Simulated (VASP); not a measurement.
A hop in Au (fcc): Si adatom between hollow sites of the close-packed face, in a supercell of 28 atoms. Nudged elastic band with 3 images between relaxed ends, without a climbing image, so the barrier is a lower bound. The numbers are results of PBE GGA, VASP's PBE PAW potentials (set 64) (plane waves; VASP 6.6.1), not measurements. Run with PREC = Normal, LREAL = Auto, ISYM = 0, 400 eV cut-off, 2×2×1 Monkhorst-Pack mesh, first-order Methfessel-Paxton smearing of 0.10 eV, potentials Au Si.

The cell holds a wide vacuum, so values per volume refer to the whole cell.

First end (POSCAR):

```
Au27Si
1.0
     8.814722    0.000000    0.000000
     4.407361    7.633773    0.000000
     0.000000    0.000000   21.455571
Au Si
27 1
Direct
     0.111109    0.111109    0.440227
     0.445431    0.110714    0.441954
     0.777182    0.110714    0.441954
     0.110714    0.445431    0.441954
     0.444442    0.444442    0.441744
     0.777182    0.445432    0.441954
     0.110714    0.777182    0.441954
     0.445432    0.777182    0.441954
     0.777786    0.777786    0.442393
     0.888985    0.222172    0.554087
     0.222173    0.222173    0.554088
     0.554216    0.224918    0.556028
     0.889397    0.554535    0.555089
     0.224917    0.554216    0.556027
     0.554205    0.554205    0.556027
     0.889396    0.889396    0.555089
     0.222172    0.888985    0.554087
     0.554535    0.889397    0.555089
     0.000520    0.000520    0.669458
     0.332288    0.000527    0.669458
     0.667522    0.998287    0.668417
     0.000527    0.332288    0.669458
     0.325534    0.325534    0.672530
     0.682271    0.325535    0.672529
     0.998287    0.667522    0.668417
     0.325535    0.682271    0.672529
     0.667523    0.667523    0.668417
     0.444448    0.444448    0.747012
```

Last end:

```
Au27Si
1.0
     8.814722    0.000000    0.000000
     4.407361    7.633773    0.000000
     0.000000    0.000000   21.455571
Au Si
27 1
Direct
     0.111093    0.111092    0.441366
     0.444482    0.111092    0.441366
     0.777664    0.111338    0.441135
     0.111092    0.444482    0.441366
     0.444858    0.444858    0.442154
     0.776948    0.444858    0.442154
     0.111338    0.777663    0.441135
     0.444858    0.776948    0.442154
     0.777663    0.777663    0.441135
     0.888165    0.222200    0.554666
     0.222224    0.222224    0.554398
     0.556303    0.222200    0.554666
     0.888164    0.556302    0.554666
     0.222200    0.556304    0.554666
     0.555555    0.555555    0.557252
     0.888889    0.888889    0.554325
     0.222200    0.888165    0.554666
     0.556302    0.888164    0.554666
     0.000146    0.000146    0.668620
     0.332192    0.002282    0.668835
     0.666373    1.000146    0.668620
     0.002282    0.332192    0.668835
     0.332192    0.332193    0.668835
     0.673277    0.320122    0.673494
     1.000146    0.666373    0.668620
     0.320121    0.673277    0.673494
     0.673274    0.673274    0.673493
     0.555555    0.555555    0.749140
```

Question: Predict the energy profile and the barrier.

Answer: 
| image | path length (Å) | E − E(first end) (eV) |
|---|---|---|
| 0 | 0.00 | 0.000 |
| 1 | 0.50 | 0.058 |
| 2 | 1.00 | 0.182 |
| 3 | 1.51 | 0.112 |
| 4 | 2.00 | 0.061 |
The highest image is number 2 (counting the first end as 0), 1.00 Å along the path. The barrier is 0.18 eV forward and 0.12 eV back; the ends differ by 0.06 eV.

The cell is a thin slab with vacuum, built from Au (fcc): Si adatom between hollow sites of the close-packed face.
